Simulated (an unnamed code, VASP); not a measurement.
# Cross-check of AgI (tetragonal AgI monolayer) between VASP and the unnamed code, part 2 of 2

Aim: how closely do two programs agree when they are given the same cell, functional and k mesh? Of the first pair: The structure shown is the start of the unnamed-code relaxation below; VASP solves that cell, so the two are compared at the walk's first step.

VASP 6.6.1 and the unnamed code.

So far: Set-up; the unnamed code: relaxation, PBE with D3(BJ); VASP: single point, PBE with D3(BJ), start cell, pair 1.

## Step 3: VASP: single point, PBE with D3(BJ), start cell, pair 1 (continued)

Level of this step: PBE with D3(BJ); plane waves and PAW (I, Ag) (VASP).

Numbers of over 12 decimals in the logs are rounded to 6 here.

Parts of OUTCAR (step 3):

```text
ion  position               nearest neighbor table
   1  0.500  0.000  0.457-   3 2.82   4 2.82   4 2.82   3 2.82
   2  0.000  0.500  0.543-   3 2.82   4 2.82   3 2.82   4 2.82
   3  0.000  0.000  0.500-   1 2.82   2 2.82   2 2.82   1 2.82   4 3.25   4 3.25   4 3.25   4 3.25

  LATTYP: Found a simple tetragonal cell.
 ALAT       =     4.6000000000
 C/A-ratio  =     8.1640702174

 Subroutine GETGRP returns: Found 16 space group operations
 (whereof  8 operations were pure point group operations)

The static configuration has the point symmetry D_2d.
 The point group associated with its full space group is D_4h.

 Found     15 irreducible k-points:

   k-points           NKPTS =     15   k-points in BZ     NKDIM =     15   number of bands    NBANDS=     24

   dimension x,y,z NGX =    30 NGY =   30 NGZ =  250
   dimension x,y,z NGXF=    60 NGYF=   60 NGZF=  500

   ENCUT  =  400.0 eV  29.40 Ry    5.42 a.u.   7.50  7.50 61.24*2*pi/ulx,y,z

   NELECT =      36.0000    total number of electrons

 k-points in reciprocal lattice and weights: Automatic mesh
   0.00000000  0.00000000  0.00000000       0.016
   0.12500000  0.00000000  0.00000000       0.062
   0.25000000  0.00000000  0.00000000       0.062
   0.37500000  0.00000000  0.00000000       0.062
   0.50000000  0.00000000  0.00000000       0.031
   0.12500000  0.12500000  0.00000000       0.062
   0.25000000  0.12500000  0.00000000       0.125
   0.37500000  0.12500000  0.00000000       0.125
   0.50000000  0.12500000  0.00000000       0.062
[...]
0.50000000  0.37500000  0.00000000       0.062
   0.50000000  0.50000000  0.00000000       0.016

 dipolmoment           0.000000      0.000000     -0.000000 electrons x Angstroem

 average (electrostatic) potential at core
       1 -99.7103       2 -99.7103       3 -81.8915       4 -81.8915

 E-fermi :  -2.9554

 k-point     1 :       0.0000    0.0000    0.0000
  band No.  band energies     occupation
    ...
     14      -5.6558      2.00000
     15      -5.6558      2.00000
     16      -4.4805      2.00000
     17      -4.1271      2.00000
     18      -4.1271      2.00000
     19      -1.7838      0.00000
     20      -0.6050      0.00000
     21      -0.3003      0.00000
     22       1.1261      0.00000
     23       1.2678      0.00000
    ...

 k-point     2 :       0.1250    0.0000    0.0000
  band No.  band energies     occupation
    ...
     14      -5.9717      2.00000
     15      -5.4873      2.00000
     16      -4.5036      2.00000
     17      -4.3210      2.00000
     18      -4.1495      2.00000
     19      -1.5410      0.00000
     20      -0.5540      0.00000
     21       0.1325      0.00000
     22       1.0910      0.00000
     23       1.3408      0.00000
    ...

 k-point     3 :       0.2500    0.0000    0.0000
  band No.  band energies     occupation
    ...
     14      -6.5855      2.00000
     15      -5.1708      2.00000
     16      -4.6350      2.00000
     17      -4.5808      2.00000
     18      -4.2223      2.00000
     19      -1.0951      0.00000
     20      -0.6555      0.00000
     21       1.0038      0.00000
     22       1.3451      0.00000
     23       1.4804      0.00000
    ...

 Edisp (eV)   -0.97934

  Total       1.15824     1.15824     2.54548     0.00000     0.00000     0.00000
  in kB       2.33522     2.33522     5.13216     0.00000     0.00000     0.00000
  external pressure =        3.27 kB  Pullay stress =        0.00 kB

  energy-cutoff  :      400.00
  volume of cell :      794.66
      direct lattice vectors                 reciprocal lattice vectors
     4.600000000  0.000000000  0.000000000     0.217391304  0.000000000  0.000000000
     0.000000000  4.600000000  0.000000000     0.000000000  0.217391304  0.000000000
     0.000000000  0.000000000 37.554723000     0.000000000  0.000000000  0.026627809

 POSITION                                       TOTAL-FORCE (eV/Angst)
 -----------------------------------------------------------------------------------
      2.30000      0.00000     17.15000         0.000000     -0.000000     -0.817827
      0.00000      2.30000     20.40472         0.000000     -0.000000      0.817827
      0.00000      0.00000     18.77736         0.000000     -0.000000      0.000000
      2.30000      2.30000     18.77736         0.000000      0.000000      0.000000
 -----------------------------------------------------------------------------------
    total drift:                                0.000000      0.000000      0.000000

  FREE ENERGIE OF THE ION-ELECTRON SYSTEM (eV)
  ---------------------------------------------------
  free  energy   TOTEN  =       -10.3149229338 eV

  energy  without entropy=      -10.3149229338  energy(sigma->0) =      -10.31492293

 vacuum level on the upper side and lower side of the slab         1.467         1.467

 total charge
# of ion       s       p       d       tot
------------------------------------------
    1        1.504   2.757   0.035   4.297
    2        1.504   2.757   0.035   4.297
    3        0.302   0.247   9.295   9.843
    4        0.302   0.247   9.295   9.843
--------------------------------------------------
tot          3.612   6.008  18.660  28.280

[... 3 further parts left out ...]
```

## Step 4: Comparison

Known differences besides the potentials themselves: the unnamed code cuts the interaction across the vacuum, VASP repeats the sheet with a dipole correction (LDIPOL); the data sets hold 72 valence electrons in the unnamed code (on its PAW soft_1 files) and 36 in VASP; the cutoff is 420 eV in the unnamed code and 400 eV in VASP. Total energies have different zeros and are not compared.

Forces (eV/Å; atoms numbered as in POSCAR):

```
atom       unnamed x, y, z          VASP x, y, z
  I1  0.000, 0.000, -0.830  0.000, 0.000, -0.818
  I2   0.000, 0.000, 0.830   0.000, 0.000, 0.818
 Ag3   0.000, 0.000, 0.000   0.000, 0.000, 0.000
 Ag4   0.000, 0.000, 0.000   0.000, 0.000, 0.000
```

The forces differ by 5.1 meV/Å r.m.s., which is 1.5 % of the r.m.s. force of 0.334 eV/Å (both taken over all components). Where the cell holds vacuum, a pressure given here is an average over it and none of the material.

## Step 5: unnamed code: relaxation, PBE with D3(BJ)

This run makes the geometry at which the two programs are then compared.

The structure compared here is the end of the unnamed-code relaxation.

This is the run of step 2 again, met here at its other cell.

## Step 6: VASP: single point, PBE with D3(BJ), relaxed cell, pair 2

The same cell, functional, mesh and smearing now go to VASP, with its own data sets.

INCAR

```
SYSTEM = AgI
PREC = Accurate
ENCUT = 400
EDIFF = 1E-06
NELM = 120
ISMEAR = -1
SIGMA = 0.05
LREAL = .FALSE.
ALGO = Normal
GGA = PE
IVDW = 12
NBANDS = 24
LASPH = .TRUE.
LORBIT = 11
LWAVE = .FALSE.
LCHARG = .FALSE.
ISIF = 2
LDIPOL = .TRUE.
IDIPOL = 3
DIPOL = 0.5 0.5 0.5
LVHAR = .TRUE.
GGA_COMPAT = .FALSE.
EFERMI = MIDGAP
NELMDL = -8
KPAR = 2
```

POSCAR

```
AgI
1.0
    4.3262605358      0.0000000000      0.0000000000
    0.0000000000      4.3262605358      0.0000000000
    0.0000000000      0.0000000000     37.5547234889
I Ag
2 2
Direct
    0.5000000000      0.0000000000      0.4485862285
    0.0000000000      0.5000000000      0.5514137715
    0.0000000000      0.0000000000      0.5000000000
    0.5000000000      0.5000000000      0.5000000000
```

KPOINTS

```
Automatic mesh
0
Gamma
8 8 1
0 0 0
```

PAW data sets: I and Ag (PBE family, release 64).

Started as:

```sh
$ mpirun -np 2 vasp_std
```

The log of the run:

```text
[... set-up lines as in an earlier step ...]
 entering main loop
       N       E                     dE             d eps       ncg     rms          rms(c)
DAV:   1     0.270604500958E+03    0.27060E+03   -0.91938E+03   720   0.835E+02
DAV:   2     0.224718058092E+02   -0.24813E+03   -0.23754E+03  1160   0.169E+02
DAV:   3    -0.888207344907E+01   -0.31354E+02   -0.30912E+02   784   0.710E+01
DAV:   4    -0.971249842320E+01   -0.83042E+00   -0.82907E+00  1024   0.136E+01
[...]
DAV:  21    -0.944357909734E+01   -0.51915E-05   -0.54070E-08   664   0.114E-03    0.107E-03
DAV:  22    -0.944358826668E+01   -0.91693E-05   -0.19363E-07   560   0.113E-03    0.673E-04
DAV:  23    -0.944358891866E+01   -0.65197E-06   -0.19554E-08   664   0.444E-04
   1 F= -.10506659E+02 E0= -.10506659E+02  d E =-.214949E-09
```

From OUTCAR (step 6):

```text
 Edisp (eV)   -1.06307

  Total      -0.14100    -0.14100    -0.14853     0.00000     0.00000     0.00000
  in kB      -0.32139    -0.32139    -0.33855     0.00000     0.00000     0.00000
  external pressure =       -0.33 kB  Pullay stress =        0.00 kB

 POSITION                                       TOTAL-FORCE (eV/Angst)
 -----------------------------------------------------------------------------------
      2.16313      0.00000     16.84653         0.000000     -0.000000      0.009322
      0.00000      2.16313     20.70819         0.000000     -0.000000     -0.009322
      0.00000      0.00000     18.77736        -0.000000      0.000000      0.000000
      2.16313      2.16313     18.77736         0.000000     -0.000000      0.000000
 -----------------------------------------------------------------------------------
    total drift:                               -0.000000      0.000000      0.000000

  FREE ENERGIE OF THE ION-ELECTRON SYSTEM (eV)
  ---------------------------------------------------
  free  energy   TOTEN  =       -10.5066594361 eV

  energy  without entropy=      -10.5066594359  energy(sigma->0) =      -10.50665944

[... 1 part as in an earlier step ...]

[... 2 further parts left out ...]
[key lines of the parts left out:]
E-fermi :  -2.9027
```

## Step 7: Side by side

What differs besides the data sets and the points named for the pairs above, as far as they apply: the data sets hold 72 valence electrons in the unnamed code (on its PAW soft_1 files) and 36 in VASP. Total energies have different zeros and are not compared.

The two programs side by side:

```
              quantity  unnamed  VASP  difference
gap on the k mesh (eV)   2.065  2.061      +0.004
```

The largest component of a force difference here is 11 meV/Å. A gap on the mesh is an upper bound, since the band edges may lie between its points. Where the cell holds vacuum, a pressure given here is an average over it and none of the material.

## Step 8: What came out

| Quantity | Value |
| --- | --- |
| r.m.s. force difference (single point, PBE with D3(BJ), start cell, pair 1) | 1.5 % of the r.m.s. force |
| difference in gap on the k mesh (single point, PBE with D3(BJ), relaxed cell, pair 2) | 0.0044 eV |

The r.m.s. force difference is 1.5 % of the r.m.s. force (single point, PBE with D3(BJ), start cell, pair 1), within the 3 % picked in this series as the mark of a large difference. The data sets hold unlike numbers of valence electrons (72 in the unnamed code and 36 in VASP), so part of the differences may come from the potentials. How closely two codes agree says nothing of how well the functional describes the real material.

[Lines on the potential files, build, host, timing and source positions are cut from VASP's logs without a mark.]

[Logs are printed without paths, hosts, clocks, repeated set-up lines and the standing remarks that a program may print on its own settings, such as how far it seeks lower states.]

[Hosts, paths, dates, database ids (printed as entryN), source tags and the programs' standing remarks are cut or masked in the printed files.]

[VASP runs that did not converge can be left out without a line of their own.]
